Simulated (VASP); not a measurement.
TePdSe, 3 atoms in the cell. The cell holds a slab with vacuum, 3 atoms: a = 3.473 Å, b = 3.473 Å, c = 32.000 Å, α = 90.00°, β = 90.00°, γ = 120.00°. The cell was built by a generator and needn't be a form met in nature.

- Program: VASP 6.6.1
- Task: single point
- Functional: PBE
- Dispersion: D3(BJ)
- Potentials or basis: VASP PAW PBE potentials, release 64 (Pd, Se, Te)
- Cutoff: 520 eV
- k mesh: 6 × 6 × 1
- Occupations: gaussian, width 0.1 eV
- Spin: no spin polarisation
- Dipole correction: yes
- Further INCAR settings: ALGO = Normal; EDIFF = 1e-06; NBANDS = 18

Potentials or basis: VASP PAW PBE potentials, release 64 (Pd, Se, Te).

Launch:

```sh
$ cat potpaw_PBE.64/Pd/POTCAR potpaw_PBE.64/Se/POTCAR potpaw_PBE.64/Te/POTCAR > POTCAR
$ mpirun -np 1 vasp_std > vasp.out
```

Hardware: 1 thread of Intel(R) Xeon(R) 6975P-C (Granite Rapids), on a shared host.

Estimate the wall time of this run.

It took 53 s on 1 thread of Intel(R) Xeon(R) 6975P-C (Granite Rapids), on a shared host, peak memory 0.47 GiB. Counts: scf iterations 23, k points 7.
